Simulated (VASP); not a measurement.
Fe3Ge2 (space group P-6m2): the formation energy from VASP (plane waves, PAW) at several levels of theory. The references are the elements' solids at the same level; no temperature or zero-point terms are added. The run has a spin-polarised start.

```csv
level,formation energy (eV/atom)
LDA,-0.169
r2SCAN,0.016
```

The cell of the LDA run:

Space group P-6m2 (No. 187); a = 3.8875 Å, b = 3.8875 Å, c = 4.7611 Å, α = 90.00°, β = 90.00°, γ = 120.00°

| atom | site | symmetry | x | y | z |
|---|---|---|---|---|---|
| Fe | 2g | 3m. | 0.0000 | 0.0000 | 0.2540 |
| Fe | 1e | -6m2 | 0.6667 | 0.3333 | 0.0000 |
| Ge | 1f | -6m2 | 0.6667 | 0.3333 | 0.5000 |
| Ge | 1c | -6m2 | 0.3333 | 0.6667 | 0.0000 |

Only levels that ran to the end are used. Left out are those held back, those with too coarse a band path, GW runs whose mesh misses a band edge, hybrids' fits of cells that aren't cubic and levels without matching references; a question may draw on a part of the rest.
